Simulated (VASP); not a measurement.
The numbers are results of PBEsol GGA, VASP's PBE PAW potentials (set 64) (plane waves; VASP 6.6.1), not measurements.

A VASP calculation is set up with these files.

### INCAR
```
SYSTEM  =  ZrN
PREC  =  Accurate; ENCUT  =  600; LREAL  =  .FALSE.
LASPH  =  .TRUE.
EDIFF  =  1E-7; NELM  =  100; ALGO  =  Normal
LMAXMIX  =  4
ISMEAR  =  1; SIGMA  =  0.1
GGA  =  PS
IBRION  =  2; NSW  =  30; ISIF  =  2
EDIFFG  =  -0.01
LWAVE  =  .FALSE.; LCHARG  =  .FALSE.
```

KPOINTS:
```
kpoints
0
Gamma
12 12 12
```

### POSCAR
```
ZrN
1
    0.0000000000     2.2315193885     2.2770606005
    2.2315193885     0.0000000000     2.2770606005
    2.2315193885     2.2315193885     0.0000000000
Zr N
1 1
Direct
  0.0000000000   0.0000000000   0.0000000000
  0.5000000000   0.5000000000   0.5000000000
```

POTCAR, in this order: Zr_sv N (PBE.64 set). Program: vasp_std.

The resulting files:

**OSZICAR**
```
       N       E                     dE             d eps       ncg     rms          rms(c)
DAV:   1     0.144040076800E+03    0.14404E+03   -0.10448E+04  3912   0.159E+03
DAV:   2    -0.166278751665E+02   -0.16067E+03   -0.15214E+03  4548   0.402E+02
DAV:   3    -0.243904422197E+02   -0.77626E+01   -0.76320E+01  5288   0.873E+01
DAV:   4    -0.247115308720E+02   -0.32109E+00   -0.32076E+00  5412   0.159E+01
DAV:   5    -0.247179640474E+02   -0.64332E-02   -0.64326E-02  5256   0.199E+00    0.260E+01
DAV:   6    -0.216047117673E+02    0.31133E+01   -0.15361E+01  4792   0.339E+01    0.111E+01
DAV:   7    -0.215408549167E+02    0.63857E-01   -0.93855E-01  5352   0.845E+00    0.763E+00
DAV:   8    -0.215218738228E+02    0.18981E-01   -0.16793E-01  4552   0.404E+00    0.117E+00
DAV:   9    -0.215161830298E+02    0.56908E-02   -0.42227E-02  5272   0.142E+00    0.476E-01
DAV:  10    -0.215160226468E+02    0.16038E-03   -0.28956E-03  4508   0.660E-01    0.194E-01
DAV:  11    -0.215160144819E+02    0.81650E-05   -0.20623E-04  4668   0.166E-01    0.343E-02
DAV:  12    -0.215160113119E+02    0.31700E-05   -0.49725E-06  5116   0.253E-02    0.259E-03
DAV:  13    -0.215160114002E+02   -0.88315E-07   -0.22535E-07  4236   0.527E-03
   1 F= -.21516011E+02 E0= -.21516115E+02  d E =-.215160E+02
```

### OUTCAR
```
------------------------ aborting loop because EDIFF is reached ----------------------------------------
  FORCE on cell =-STRESS in cart. coord.  units (eV):
  Direction    XX          YY          ZZ          XY          YZ          ZX
  --------------------------------------------------------------------------------------
  Total        2.2862433      2.2862433      0.5159231      0.0000000      0.0000000      0.0000000
  in kB      161.5202984    161.5202984     36.4493395      0.0000000      0.0000000      0.0000000
  external PRESSURE =     119.8299788 kB  Pullay stress =       0.0000000 kB
  volume of cell :       22.68
      direct lattice vectors                 reciprocal lattice vectors
     0.000000000  2.231519389  2.277060601    -0.224062584  0.224062584  0.219581332
     2.231519389  0.000000000  2.277060601     0.224062584 -0.224062584  0.219581332
     2.231519389  2.231519389  0.000000000     0.224062584  0.224062584 -0.219581332
  FREE ENERGIE OF THE ION-ELECTRON SYSTEM (eV)
  ---------------------------------------------------
  free  energy   TOTEN  =       -21.5160114002 eV

  energy  without entropy=      -21.5163217379  energy(sigma->0) =      -21.51611485

 reached required accuracy - stopping structural energy minimisation
```
(Selected blocks of OUTCAR.)

The compound is ZrN in the rock salt structure. This cell was strained or had an atom moved on purpose. The electron count is odd and the run is not spin-polarised, which forces a metal.
